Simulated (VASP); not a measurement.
These are HSE06 screened hybrid, VASP's PBE PAW potentials (set 64) (plane waves; VASP) values and carry that method's errors.

A VASP calculation is set up with these files.

### INCAR
```
SYSTEM = C35Si35
PREC = Normal; ENCUT = 400; LREAL = Auto
LASPH = T; ISYM = 0; NELECT = 281.0
EDIFF = 1E-5; NELM = 50; NELMIN = 4
ALGO = Normal
ISMEAR = 0; SIGMA = 0.05
GGA = PE; LHFCALC = T; AEXX = 0.25
HFSCREEN = 0.2; PRECFOCK = Fast
ISPIN = 2; MAGMOM = 70*0.0429; NUPDOWN = 3
ISIF = 0
LWAVE = F; LCHARG = F; LORBIT = 10
```

KPOINTS:
```
Regular mesh
0
G
 1 1 1
```

**POSCAR**
```
C35Si35
1
    4.6409808260    -8.0384148411     0.0000000000
    4.6409808260     8.0384148411     0.0000000000
    0.0000000000     0.0000000000    10.1276834096
Si C
35 35
Direct
  0.9992179013   0.9991664093   0.0010782239
  0.0143110488   0.0003176303   0.4986524165
  0.2212681491   0.1096340410   0.7560679984
  0.1114081521   0.2222893285   0.2498227649
  0.9992194907   0.3323957140   0.0003958194
  0.0032074823   0.3316482570   0.4993980313
  0.2218218460   0.4444812938   0.7493797578
  0.1110211365   0.5547921984   0.2513815946
  0.9992996276   0.6654312706   0.0002251827
  0.9983361334   0.6633821418   0.5013927653
  0.2211414473   0.7762663302   0.7504327659
  0.1105537336   0.8878727507   0.2502411890
  0.3330605168   0.9991163495   0.0010065194
  0.3193829702   0.0001120799   0.4984337100
  0.5534250020   0.1105111827   0.7510038125
  0.4441492624   0.2222226896   0.2497638879
  0.3329566240   0.3327261767   0.0016257313
  0.5558420265   0.4445583140   0.7494754872
  0.4448436219   0.5563896321   0.2514313542
  0.3341369119   0.6671705472   0.0006584338
  0.3336228978   0.6670102986   0.5004891761
  0.5551080999   0.7770192423   0.7512187510
  0.4445573705   0.8888621440   0.2512554497
  0.6664715024   0.9998005581   0.0002793833
  0.6658877643   0.9984945576   0.5004093279
  0.8901012609   0.1104957311   0.7510796546
  0.7777012498   0.2221631856   0.2510292346
  0.6663762307   0.3323970148   0.0003711251
  0.6617023842   0.3317021119   0.4994112183
  0.8874809144   0.4418572281   0.7497881248
  0.7770932422   0.5548293258   0.2513837159
  0.6662810543   0.6672534072   0.0006735043
  0.6668372230   0.6671501796   0.5005146318
  0.8882631318   0.7762996121   0.7504929147
  0.7777112634   0.8889964738   0.2513669439
  0.9981068365   0.9974418209   0.8147661721
  0.0008882854   0.0000139388   0.3112384423
  0.1088233419   0.2206251124   0.0602620867
  0.9993230663   0.3319461640   0.8137308332
  0.9996591198   0.3321667857   0.3121146517
  0.2116240067   0.4572321564   0.5678463774
  0.1112100545   0.5551061318   0.0619193574
  0.9988320324   0.6645070257   0.8126663815
  0.9993400225   0.6654626906   0.3133439641
  0.2199737363   0.7793842633   0.5622143276
  0.1103253144   0.8874959011   0.0613226140
  0.3323130289   0.9974277450   0.8145991323
  0.3324167036   0.9999759357   0.3110911275
  0.5472486380   0.1101640697   0.5620536406
  0.4449688447   0.2205931724   0.0601675334
  0.3332442417   0.3334067108   0.8125268694
  0.3336669886   0.3340070541   0.2898381618
  0.5790220500   0.4573362020   0.5679395568
  0.4453240080   0.5574494264   0.0611667030
  0.3334162257   0.6666865055   0.8137697769
  0.3334611505   0.6675092302   0.3131444993
  0.5557404312   0.7782042637   0.5620539579
  0.4451226164   0.8890770756   0.0624902421
  0.6665131631   0.0000459158   0.8119428164
  0.6668196920   0.0003757150   0.3135351870
  0.8960889883   0.1101649447   0.5621024447
  0.7773683133   0.2215538298   0.0623093881
  0.6657538836   0.3319679029   0.8137377938
  0.6657980672   0.3322142808   0.3121175557
  0.8863233615   0.4394397071   0.5607631889
  0.7771186111   0.5551124219   0.0619084076
  0.6664059154   0.6667334426   0.8138072422
  0.6674233538   0.6675689423   0.3131791003
  0.8928636302   0.7795179445   0.5622360263
  0.7771866021   0.8891721626   0.0625818381
```

POTCAR, in this order: Si C (PBE.64 set). Program: vasp_gam. Read from the step before: WAVECAR.

The cell is charged, with a uniform compensating background. NUPDOWN holds it in a high-spin state (three unpaired electrons), which needn't be the ground state: the state with one unpaired electron may lie lower. The supercell is sampled at Γ alone, which is coarse: total energies, pressure and levels can be off, energies of defects by several tenths of an eV.

Q: Predict the energy per atom (σ→0).

A: 
energy per atom (σ→0): -8395 meV/atom

OSZICAR:
```
...
DAV:   4    -0.587652987798E+03    0.60845E-02   -0.49524E-03   816   0.140E-01    0.381E+00
DAV:   5    -0.587650933994E+03    0.20538E-02   -0.12622E-03   796   0.738E-02    0.218E+00
DAV:   6    -0.587650259093E+03    0.67490E-03   -0.37843E-04   790   0.426E-02    0.124E+00
DAV:   7    -0.587650042453E+03    0.21664E-03   -0.97386E-05   764   0.234E-02    0.710E-01
DAV:   8    -0.587649973284E+03    0.69169E-04   -0.28927E-05   548   0.135E-02    0.410E-01
DAV:   9    -0.587649953409E+03    0.19874E-04   -0.14033E-05   446   0.969E-03    0.232E-01
DAV:  10    -0.587649948795E+03    0.46147E-05   -0.45148E-06   438   0.553E-03
   1 F= -.58764995E+03 E0= -.58764995E+03  d E =-.608340E-14  mag=     3.0000
```

The cell is a supercell with a defect, built from SiC (4h): vac_Si-vac_C, charge -1. The cell's shape comes from a PBE relaxation.
